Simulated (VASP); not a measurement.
# Te2Mo with r2SCAN: from relaxation to properties, part 3 of 6

What structure and properties does r2SCAN give Te2Mo, and how near are they to the measured ones? The start is a cell from a database of measured crystal structures.

VASP 6.6.1, plane waves and PAW; the level of theory is named at each step.

So far, gap on the k-mesh (eV): step 2 (full relaxation (r2SCAN)) 1.03; step 3 (second relaxation) 1.04. The relaxed cell has a = 3.559, c = 14.581 Å (conventional setting).

### Step 5. Bands along the symmetry lines (r2SCAN)

Level of this step: r2SCAN; plane waves and PAW (Te, Mo_sv) (VASP).

Levels along the symmetry lines show where the bands peak and cross; KPOINTS_OPT computes them in the converged potential.

Contents of INCAR:

```
SYSTEM = Te2Mo
PREC = Accurate
ENCUT = 400
EDIFF = 1E-06
NELM = 100
ISMEAR = 0
SIGMA = 0.05
LREAL = .FALSE.
ALGO = Normal
METAGGA = R2SCAN
LASPH = .TRUE.
NBANDS = 42
LORBIT = 11
LWAVE = .FALSE.
LCHARG = .FALSE.
KPAR = 4
```

Contents of POSCAR:

```
Te2Mo
1.0
    3.5590825935      0.0000000000      0.0000000000
   -1.7795412968      3.0822559402      0.0000000000
    0.0000000000      0.0000000000     14.5810404468
Te Mo
4 2
Direct
    0.3333333333      0.6666666667      0.6270511572
    0.6666666667      0.3333333333      0.1270511572
    0.3333333333      0.6666666667      0.8729488428
    0.6666666667      0.3333333333      0.3729488428
    0.3333333333      0.6666666667      0.2500000000
    0.6666666667      0.3333333333      0.7500000000
```

Contents of KPOINTS:

```
Automatic mesh
0
Gamma
9 9 2
0 0 0
```

Contents of KPOINTS_OPT:

```
Line mode
16
Line-mode
Reciprocal
  0.00000000   0.00000000   0.00000000 GAMMA
  0.50000000   0.00000000   0.00000000 M

  0.50000000   0.00000000   0.00000000 M
  0.33333333   0.33333333   0.00000000 K

  0.33333333   0.33333333   0.00000000 K
  0.00000000   0.00000000   0.00000000 GAMMA

  0.00000000   0.00000000   0.00000000 GAMMA
  0.00000000   0.00000000   0.50000000 A

  0.00000000   0.00000000   0.50000000 A
  0.50000000   0.00000000   0.50000000 L

  0.50000000   0.00000000   0.50000000 L
  0.33333333   0.33333333   0.50000000 H

  0.33333333   0.33333333   0.50000000 H
  0.00000000   0.00000000   0.50000000 A

  0.50000000   0.00000000   0.50000000 L
  0.50000000   0.00000000   0.00000000 M

  0.33333333   0.33333333   0.00000000 K
  0.33333333   0.33333333   0.50000000 H
```

The projector-augmented-wave data sets are Te and Mo_sv (PBE family, release 64).

On the command line:

```sh
$ mpirun -np 4 vasp_std
```

What it wrote:

```text
[... set-up lines as in an earlier step ...]
 entering main loop
       N       E                     dE             d eps       ncg     rms          rms(c)
DAV:   1     0.189998228160E+03    0.19000E+03   -0.24075E+04  2352   0.925E+02
DAV:   2    -0.155236247600E+03   -0.34523E+03   -0.32813E+03  2406   0.255E+02
DAV:   3    -0.171294180381E+03   -0.16058E+02   -0.15780E+02  2404   0.490E+01
DAV:   4    -0.171557303656E+03   -0.26312E+00   -0.26286E+00  2398   0.642E+00
DAV:   5    -0.171564240200E+03   -0.69365E-02   -0.69361E-02  2468   0.100E+00    0.235E+01
DAV:   6    -0.155792417286E+03    0.15772E+02   -0.83897E+00  2098   0.175E+01    0.865E+00
DAV:   7    -0.155750074434E+03    0.42343E-01   -0.12364E+00  2132   0.572E+00    0.493E+00
DAV:   8    -0.155687585395E+03    0.62489E-01   -0.59647E-01  2186   0.414E+00    0.317E+00
DAV:   9    -0.155657840870E+03    0.29745E-01   -0.15118E-01  2192   0.183E+00    0.785E-01
DAV:  10    -0.155658590910E+03   -0.75004E-03   -0.19631E-02  2246   0.619E-01    0.411E-01
DAV:  11    -0.155658567022E+03    0.23887E-04   -0.18874E-03  2360   0.194E-01    0.210E-01
DAV:  12    -0.155658601198E+03   -0.34175E-04   -0.38306E-04  2308   0.717E-02    0.110E-01
DAV:  13    -0.155658582891E+03    0.18307E-04   -0.19718E-04  2160   0.701E-02    0.142E-02
DAV:  14    -0.155658582668E+03    0.22266E-06   -0.17846E-05  2162   0.180E-02    0.322E-02
DAV:  15    -0.155658583751E+03   -0.10835E-05   -0.16940E-06  1680   0.586E-03    0.156E-02
DAV:  16    -0.155658583848E+03   -0.96672E-07   -0.29774E-07  1128   0.292E-03
   1 F= -.15565858E+03 E0= -.15565858E+03  d E =-.241013E-11
 Start KPOINTS_OPT (optional k-point list driver)
k-point batch [1-24\144]
       N       E                     dE             ncg
DAV:   1    -0.254160236163E+04   -0.26537E+05     2392
DAV:   2    -0.110393571629E+05   -0.84978E+04     2448
DAV:   3    -0.114398586813E+05   -0.40050E+03     2374
DAV:   4    -0.114470299369E+05   -0.71713E+01     2320
DAV:   5    -0.114472338552E+05   -0.20392E+00     2480
DAV:   6    -0.114472380063E+05   -0.41511E-02     2396
DAV:   7    -0.114472382027E+05   -0.19636E-03     2518
DAV:   8    -0.114472382130E+05   -0.10325E-04     1724
DAV:   9    -0.114472382137E+05   -0.68604E-06     1642
[...]
k-point batch [121-144\144]
       N       E                     dE             ncg
DAV:   1    -0.300673406408E+04   -0.42727E+05     2408
DAV:   2    -0.112288867870E+05   -0.82222E+04     2422
DAV:   3    -0.116242322180E+05   -0.39535E+03     2374
DAV:   4    -0.116311138934E+05   -0.68817E+01     2232
DAV:   5    -0.116312886052E+05   -0.17471E+00     2336
DAV:   6    -0.116312943430E+05   -0.57378E-02     2240
DAV:   7    -0.116312946303E+05   -0.28735E-03     2388
DAV:   8    -0.116312946448E+05   -0.14401E-04     1736
DAV:   9    -0.116312946456E+05   -0.86588E-06     1384
```

It took 5.6 min on 4 MPI ranks of Intel Xeon Platinum 8488C (Sapphire Rapids), shared host; peak memory 1.2 GiB; 22 min of CPU time.

OUTCAR, selected parts (step 5):

```text
   k-points           NKPTS =     24   k-points in BZ     NKDIM =     24   number of bands    NBANDS=     42

   NELECT =      52.0000    total number of electrons

 E-fermi :   7.3557

 k-point     1 :       0.0000    0.0000    0.0000
  band No.  band energies     occupation
    ...
     22       6.0589      2.00000
     23       6.0589      2.00000
     24       6.3116      2.00000
     25       6.4833      2.00000
     26       7.1429      2.00000
     27      10.1776      0.00000
     28      10.1776      0.00000
     29      10.2509      0.00000
     30      10.2509      0.00000
     31      10.4505      0.00000
    ...

  Total        0.0490432      0.0490432     -0.0055252     -0.0000000      0.0000000      0.0000000
  in kB        0.4912402      0.4912402     -0.0553431     -0.0000000      0.0000000      0.0000000
  external PRESSURE =       0.3090458 kB  Pullay stress =       0.0000000 kB

 POSITION                                       TOTAL-FORCE (eV/Angst)
 -----------------------------------------------------------------------------------
     -0.00000      2.05484      9.14306        -0.000000      0.000000      0.009292
      1.77954      1.02742      1.85254        -0.000000      0.000000      0.009292
     -0.00000      2.05484     12.72850        -0.000000      0.000000     -0.009292
      1.77954      1.02742      5.43798         0.000000     -0.000000     -0.009292
     -0.00000      2.05484      3.64526         0.000000      0.000000     -0.000000
      1.77954      1.02742     10.93578        -0.000000     -0.000000     -0.000000
 -----------------------------------------------------------------------------------
    total drift:                                0.000000     -0.000000      0.000000

  FREE ENERGIE OF THE ION-ELECTRON SYSTEM (eV)
  ---------------------------------------------------
  free  energy   TOTEN  =      -155.6585838482 eV

  energy  without entropy=     -155.6585838482  energy(sigma->0) =     -155.65858385

[... 9 parts as in an earlier step ...]

[... 7 further parts left out ...]
```

Spin-orbit coupling is off here; with elements this heavy it splits and shifts levels by tenths of an eV or more.

This step gave:

* SCF cycles: 16
* bands: 42
* Fermi energy: 7.356 eV
* pressure: 0.03090 GPa
* least gap on mesh and path: 1.006 eV
* least direct gap on mesh and path: 1.069 eV
* conduction bottom at k: 0.2, 0.2, 0

The electronic bands at the labelled points (eV, zero at the valence-band top; v1 is the highest filled band, c1 the lowest empty one):

| point | v4 | v3 | v2 | v1 | c1 | c2 | c3 | c4 |
| --- | --- | --- | --- | --- | --- | --- | --- | --- |
| Γ | -1.08 | -0.83 | -0.66 | 0.00 | 3.03 | 3.03 | 3.11 | 3.11 |
| 0.47 of the way | -1.33 | -0.91 | -0.78 | -0.72 | 1.47 | 1.94 | 2.13 | 2.15 |
| M | -0.88 | -0.86 | -0.64 | -0.48 | 1.36 | 1.40 | 1.65 | 1.86 |
| 0.47 of the way | -1.88 | -1.69 | -0.41 | -0.27 | 1.32 | 1.42 | 1.87 | 2.03 |
| K | -1.89 | -1.89 | -0.16 | -0.02 | 1.04 | 1.04 | 1.60 | 2.31 |
| 0.53 of the way | -1.10 | -0.80 | -0.70 | -0.69 | 1.19 | 1.74 | 1.82 | 1.84 |
| Γ | -1.08 | -0.83 | -0.66 | 0.00 | 3.03 | 3.03 | 3.11 | 3.11 |
| 0.53 of the way | -1.09 | -1.09 | -0.34 | -0.04 | 3.04 | 3.04 | 3.09 | 3.09 |
| A | -1.09 | -1.09 | -0.14 | -0.14 | 3.06 | 3.06 | 3.06 | 3.06 |
| 0.53 of the way | -1.21 | -1.21 | -0.87 | -0.87 | 1.58 | 1.58 | 2.04 | 2.04 |
| L | -0.86 | -0.86 | -0.56 | -0.56 | 1.38 | 1.38 | 1.77 | 1.77 |
| 0.47 of the way | -1.83 | -1.83 | -0.33 | -0.33 | 1.37 | 1.37 | 1.94 | 1.94 |
| H | -1.96 | -1.96 | -0.10 | -0.10 | 1.05 | 1.05 | 1.92 | 1.92 |
| 0.53 of the way | -0.99 | -0.99 | -0.70 | -0.70 | 1.42 | 1.42 | 1.91 | 1.91 |
| A | -1.09 | -1.09 | -0.14 | -0.14 | 3.06 | 3.06 | 3.06 | 3.06 |
| jump to L | -0.86 | -0.86 | -0.56 | -0.56 | 1.38 | 1.38 | 1.77 | 1.77 |
| 0.47 of the way | -0.87 | -0.86 | -0.61 | -0.50 | 1.37 | 1.39 | 1.69 | 1.83 |
| M | -0.88 | -0.86 | -0.64 | -0.48 | 1.36 | 1.40 | 1.65 | 1.86 |
| jump to K | -1.89 | -1.89 | -0.16 | -0.02 | 1.04 | 1.04 | 1.60 | 2.31 |
| 0.47 of the way | -1.92 | -1.92 | -0.15 | -0.05 | 1.05 | 1.05 | 1.68 | 2.20 |
| H | -1.96 | -1.96 | -0.10 | -0.10 | 1.05 | 1.05 | 1.92 | 1.92 |

Of the projections kept (Te, Mo), the largest for each band there; the rest of the weight can lie on other orbitals:

```csv
point,v4,v3,v2,v1,c1,c2,c3,c4
Γ,Mo 0.76,Mo 0.90,Te 0.94,Mo 0.81,Te 0.71,Te 0.71,Te 0.72,Te 0.72
M,Mo 0.71,Mo 0.79,Te 0.79,Te 0.76,Mo 0.94,Mo 0.93,Mo 0.94,Mo 0.93
K,Te 0.55,Te 0.55,Mo 0.89,Mo 0.88,Mo 0.94,Mo 0.94,Mo 0.79,Mo 0.76
Γ,Mo 0.76,Mo 0.90,Te 0.94,Mo 0.81,Te 0.71,Te 0.71,Te 0.72,Te 0.72
A,Mo 0.76,Mo 0.76,Mo 0.72,Mo 0.72,Te 0.71,Te 0.71,Te 0.71,Te 0.71
L,Mo 0.75,Mo 0.75,Te 0.77,Te 0.77,Mo 0.94,Mo 0.94,Mo 0.93,Mo 0.93
```

The path lowers the gap by 0.04 eV against the mesh alone, so a band edge lies off the mesh.

### Step 6. Total and projected DOS (r2SCAN)

A density of states needs more k-points than a total energy; ISMEAR = -5 takes tetrahedra, and LORBIT projects the states on the PAW spheres. The mesh is finer than in the run before.

Edit INCAR of step 5 so:

```diff
@@ -5,3 +5,3 @@
 NELM = 100
-ISMEAR = 0
+ISMEAR = -5
 SIGMA = 0.05
@@ -16 +16,2 @@
 KPAR = 4
+NEDOS = 2001
```

POSCAR is that of step 5.

Contents of KPOINTS:

```
Automatic mesh
0
Gamma
13 13 3
0 0 0
```

On the command line:

```sh
$ mpirun -np 4 vasp_std
```

What it wrote:

```text
[... set-up lines as in an earlier step ...]
 entering main loop
       N       E                     dE             d eps       ncg     rms          rms(c)
DAV:   1     0.196737464887E+03    0.19674E+03   -0.24121E+04  4112   0.925E+02
DAV:   2    -0.154415226894E+03   -0.35115E+03   -0.33518E+03  4240   0.255E+02
DAV:   3    -0.171275785577E+03   -0.16861E+02   -0.16570E+02  4180   0.499E+01
DAV:   4    -0.171557307862E+03   -0.28152E+00   -0.28114E+00  4174   0.661E+00
DAV:   5    -0.171564727515E+03   -0.74197E-02   -0.74189E-02  4384   0.104E+00    0.235E+01
DAV:   6    -0.155792452617E+03    0.15772E+02   -0.83520E+00  3704   0.175E+01    0.865E+00
DAV:   7    -0.155750019196E+03    0.42433E-01   -0.11657E+00  3764   0.572E+00    0.492E+00
DAV:   8    -0.155687479959E+03    0.62539E-01   -0.56394E-01  3862   0.414E+00    0.317E+00
DAV:   9    -0.155658027293E+03    0.29453E-01   -0.14557E-01  3788   0.183E+00    0.776E-01
DAV:  10    -0.155658798515E+03   -0.77122E-03   -0.19603E-02  4030   0.618E-01    0.414E-01
DAV:  11    -0.155658766973E+03    0.31542E-04   -0.17955E-03  4080   0.192E-01    0.214E-01
DAV:  12    -0.155658801508E+03   -0.34535E-04   -0.37451E-04  4198   0.713E-02    0.115E-01
DAV:  13    -0.155658783241E+03    0.18267E-04   -0.19411E-04  3764   0.698E-02    0.141E-02
DAV:  14    -0.155658783184E+03    0.56591E-07   -0.17166E-05  3648   0.176E-02    0.338E-02
DAV:  15    -0.155658784247E+03   -0.10628E-05   -0.17223E-06  2950   0.601E-03    0.164E-02
DAV:  16    -0.155658784363E+03   -0.11581E-06   -0.28078E-07  1980   0.282E-03
   1 F= -.15565878E+03 E0= -.15565878E+03  d E =0.000000E+00
```

Run time: 2.9 min. Hardware: 4 MPI ranks; peak memory 1.3 GiB; 11 min of CPU time.

Parts of OUTCAR (step 6):

```text
   k-points           NKPTS =     42   k-points in BZ     NKDIM =     42   number of bands    NBANDS=     42

   NELECT =      52.0000    total number of electrons

 E-fermi :   7.1508

 k-point     1 :       0.0000    0.0000    0.0000
  band No.  band energies     occupation
    ...
     22       6.0589      2.00000
     23       6.0589      2.00000
     24       6.3115      2.00000
     25       6.4833      2.00000
     26       7.1428      2.00000
     27      10.1776      0.00000
     28      10.1776      0.00000
     29      10.2509      0.00000
     30      10.2509      0.00000
     31      10.4505      0.00000
    ...

  Total        0.0498624      0.0498624     -0.0110642     -0.0000000      0.0000000     -0.0000000
  in kB        0.4994455      0.4994455     -0.1108240     -0.0000000      0.0000000     -0.0000000
  external PRESSURE =       0.2960224 kB  Pullay stress =       0.0000000 kB

 POSITION                                       TOTAL-FORCE (eV/Angst)
 -----------------------------------------------------------------------------------
     -0.00000      2.05484      9.14306         0.000000     -0.000000      0.009403
      1.77954      1.02742      1.85254        -0.000000      0.000000      0.009403
     -0.00000      2.05484     12.72850         0.000000     -0.000000     -0.009403
      1.77954      1.02742      5.43798        -0.000000      0.000000     -0.009403
     -0.00000      2.05484      3.64526         0.000000      0.000000     -0.000000
      1.77954      1.02742     10.93578        -0.000000      0.000000     -0.000000
 -----------------------------------------------------------------------------------
    total drift:                                0.000000     -0.000000      0.000000

  FREE ENERGIE OF THE ION-ELECTRON SYSTEM (eV)
  ---------------------------------------------------
  free  energy   TOTEN  =      -155.6587843631 eV

  energy  without entropy=     -155.6587843631  energy(sigma->0) =     -155.65878436

[... 8 parts as in an earlier step ...]

[... 8 further parts left out ...]
```

Numbers from this step:

* irreducible k-points: 42
* free energy (TOTEN): -155.6588 eV
* Fermi energy: 7.151 eV
* pressure: 0.02960 GPa
* conduction bottom at k: 0.2308, 0.1538, 0
* least direct gap at k: 0.3077, 0.3077, 0
* gap on the k-mesh: 1.032 eV
* least direct gap on the k-mesh: 1.160 eV

The density of states has structure finer than the step of the table below, so its rows give means over 1 eV, whole bins alone (the curve runs from -12.0 to 3.19 eV). Peaks (eV: height): total -4.7: 10.1, -1.8: 10.3, -1.5: 11.0, 1.8: 11.6; Mo d -1.5: 3.98, -0.6: 3.34, 1.4: 5.38, 1.8: 7.03; Te p -4.7: 3.19, -3.5: 2.61, -1.8: 3.24, -1.5: 3.05; Te s -11.2: 4.30; Te d -1.5: 0.13, -1.1: 0.101, 1.8: 0.207, 2.5: 0.202.

States under -12.0 eV and over 3.2 eV are left out. Density of states against energy, zero at the valence-band top; means over each step; values in states/eV/cell:

| energy (eV) | total | Mo d | Te p | Te s | Te d | Mo p | Mo s |
| --- | --- | --- | --- | --- | --- | --- | --- |
| -11 | 4.75 | 0.188 | 0.0362 | 3.17 | 0.00241 | 0.0459 | 0.0184 |
| -10 | 0 | 0 | 0 | 0 | 0 | 0 | 0 |
| -9 | 0 | 0 | 0 | 0 | 0 | 0 | 0 |
| -8 | 0 | 0 | 0 | 0 | 0 | 0 | 0 |
| -7 | 0 | 0 | 0 | 0 | 0 | 0 | 0 |
| -6 | 0.353 | 0.0243 | 0.108 | 0.00386 | 0.00123 | 0.00273 | 0.0243 |
| -5 | 4.58 | 0.613 | 1.42 | 0.0540 | 0.0252 | 0.0516 | 0.159 |
| -4 | 3.87 | 0.629 | 1.19 | 0.118 | 0.0265 | 0.0539 | 0.0939 |
| -3 | 5.63 | 1.43 | 1.70 | 0.112 | 0.0534 | 0.0724 | 0.0707 |
| -2 | 5.79 | 1.84 | 1.72 | 0.0696 | 0.0574 | 0.0754 | 0.0224 |
| -1 | 5.96 | 2.26 | 1.50 | 0.0499 | 0.0662 | 0.101 | 0.0199 |
| 0 | 1.81 | 0.904 | 0.336 | 0.0127 | 0.0134 | 0.0172 | 0.0142 |
| 1 | 2.35 | 1.55 | 0.197 | 0.0212 | 0.0261 | 0.00947 | 0.0219 |
| 2 | 6.92 | 3.85 | 1.03 | 0.101 | 0.137 | 0.0441 | 0.0491 |

The gap on this mesh is 1.03 eV. In the top eV of the valence band the largest shares in the PAW spheres are Mo d 48 % and Te p 20 %; in the lowest eV of the conduction band, Mo d 63 % and Te p 11 %. The rest lies in smaller channels or between the spheres.

(Part 3 of 6 ends here.)

[Lines on the potential files, build, host, timing and source positions are cut from VASP's logs without a mark.]

[Logs are printed without paths, hosts, clocks, repeated set-up lines and the standing remarks that a program may print on its own settings, such as how far it seeks lower states.]

[Hosts, paths, dates, database ids (printed as entryN), source tags and the programs' standing remarks are cut or masked in the printed files.]

[A measured line is paired with the nearest computed mode of its activity, which favours agreement.]

[In band tables of VASP the shares of atoms and orbitals are scaled to a sum of 1 inside the atoms' spheres.]
